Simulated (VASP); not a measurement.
All values below come from PBE GGA with D3 dispersion (Becke-Johnson damping), VASP's PBE PAW potentials (set 64) (plane waves; VASP).

Input for VASP

KPOINTS_OPT:
```
k-points along high-symmetry lines
15
Line-mode
Reciprocal
  0.000000   0.000000   0.000000 ! GAMMA
  0.500000   0.000000   0.000000 ! M

  0.500000   0.000000   0.000000 ! M
  0.333333   0.333333   0.000000 ! K

  0.333333   0.333333   0.000000 ! K
  0.000000   0.000000   0.000000 ! GAMMA
```

File KPOINTS:
```
Automatic
0
Gamma
 12 12 1
0 0 0
```

**INCAR**
```
# general
SYSTEM  = PbI2 monolayer
PREC    = Accurate
ENCUT   = 400
LREAL   = F   # projection in real space or not
LASPH   = T
ISYM    = 0

# electronic loop
EDIFF   = 1E-6   # SCF stop (eV)
NELM    = 100
ALGO    = Normal   # blocked Davidson
LMAXMIX = 4   # l cut-off of mixed one-centre charges

# smearing
ISMEAR  = 0
SIGMA   = 0.05

# functional
GGA     = PE   # PBE
IVDW    = 12   # D3, Becke-Johnson

# ions
ISIF    = 2   # forces and stress, cell fixed

# output
LWAVE   = F
LCHARG  = F
LORBIT  = 11
LVHAR   = T

# other
LDIPOL  = T
IDIPOL  = 3
DIPOL   = 0.5 0.5 0.5
EFIELD  = 0.05
```

File POSCAR:
```
PbI2 monolayer
1
    4.5439718328     0.0000000000     0.0000000000
   -2.2719859164     3.9351952038     0.0000000000
    0.0000000000     0.0000000000    19.8807943081
I Pb
2 1
Direct
  0.6666670000   0.3333330000   0.4041712097
  0.3333330000   0.6666670000   0.5958287903
  0.0000000000   0.0000000000   0.5000000000
```

POTCAR, in this order: I Pb_d (PBE.64 set). Program: vasp_std.

The resulting files:

**OSZICAR**
```
       N       E                     dE             d eps       ncg     rms          rms(c)
DAV:   1     0.215940443759E+03    0.21594E+03   -0.92131E+03  3032   0.940E+02
DAV:   2     0.143284516594E+02   -0.20161E+03   -0.19861E+03  3686   0.271E+02
DAV:   3    -0.792108343198E+01   -0.22250E+02   -0.22187E+02  3212   0.100E+02
DAV:   4    -0.878764349968E+01   -0.86656E+00   -0.86588E+00  3894   0.289E+01
DAV:   5    -0.879612358583E+01   -0.84801E-02   -0.84797E-02  3640   0.219E+00    0.335E+00
DAV:   6    -0.859616364978E+01    0.19996E+00   -0.52393E-01  3326   0.509E+00    0.226E+00
DAV:   7    -0.859607727922E+01    0.86371E-04   -0.27177E-01  3258   0.270E+00    0.918E-01
DAV:   8    -0.859420088446E+01    0.18764E-02   -0.34914E-02  2838   0.160E+00    0.391E-01
DAV:   9    -0.859456953722E+01   -0.36865E-03   -0.29034E-03  2894   0.338E-01    0.148E-01
DAV:  10    -0.859481364453E+01   -0.24411E-03   -0.68394E-04  2772   0.213E-01    0.456E-02
DAV:  11    -0.859483218780E+01   -0.18543E-04   -0.55415E-05  3158   0.597E-02    0.341E-02
DAV:  12    -0.859492340489E+01   -0.91217E-04   -0.35003E-05  2944   0.357E-02    0.192E-02
DAV:  13    -0.859494494669E+01   -0.21542E-04   -0.32868E-06  3286   0.117E-02    0.150E-02
DAV:  14    -0.859495472628E+01   -0.97796E-05   -0.97828E-07  2220   0.658E-03    0.697E-03
DAV:  15    -0.859497375315E+01   -0.19027E-04   -0.68645E-07  2392   0.397E-03    0.169E-03
DAV:  16    -0.859501513320E+01   -0.41380E-04   -0.36378E-06  2196   0.767E-03    0.714E-03
DAV:  17    -0.859502030977E+01   -0.51766E-05   -0.15561E-07  2830   0.285E-03    0.322E-03
DAV:  18    -0.859503340423E+01   -0.13094E-04   -0.58889E-07  2108   0.333E-03    0.107E-03
DAV:  19    -0.859503656870E+01   -0.31645E-05   -0.79571E-08  2482   0.124E-03    0.188E-03
DAV:  20    -0.859503852143E+01   -0.19527E-05   -0.46806E-08  2094   0.133E-03    0.697E-04
DAV:  21    -0.859503919787E+01   -0.67644E-06   -0.21673E-08  1892   0.750E-04
   1 F= -.92486558E+01 E0= -.92486558E+01  d E =-.197272E-13
       N       E                     dE             ncg
```

File OUTCAR:
```
------------------------ aborting loop because EDIFF is reached ----------------------------------------
 Edisp (eV)   -0.65362
  FORCE on cell =-STRESS in cart. coord.  units (eV):
  Direction    XX          YY          ZZ          XY          YZ          ZX
  --------------------------------------------------------------------------------------
  Total       0.03623     0.03621     0.01812    -0.00002    -0.00001     0.00002
  in kB       0.16329     0.16318     0.08165    -0.00010    -0.00006     0.00010
  external pressure =        0.14 kB  Pullay stress =        0.00 kB
  volume of cell :      355.50
      direct lattice vectors                 reciprocal lattice vectors
     4.543971833  0.000000000  0.000000000     0.220071787  0.127058500  0.000000000
    -2.271985916  3.935195204  0.000000000     0.000000000  0.254117000  0.000000000
     0.000000000  0.000000000 19.880794308     0.000000000  0.000000000  0.050299801
  FREE ENERGIE OF THE ION-ELECTRON SYSTEM (eV)
  ---------------------------------------------------
  free  energy   TOTEN  =        -9.2486557557 eV

  energy  without entropy=       -9.2486557557  energy(sigma->0) =       -9.24865576

 total charge

# of ion       s       p       d       tot
------------------------------------------
    1        1.513   2.768   0.010   4.291
    2        1.513   2.770   0.010   4.292
    3        1.500   0.482   9.837  11.818
--------------------------------------------------
tot          4.525   6.019   9.857  20.401
```
(Selected blocks of OUTCAR.)

The cell holds a wide vacuum, so values per volume refer to the whole cell. The sign of EFIELD follows VASP, where electrons move along the field's direction.

The cell is a sheet with vacuum, built from a generated structure.
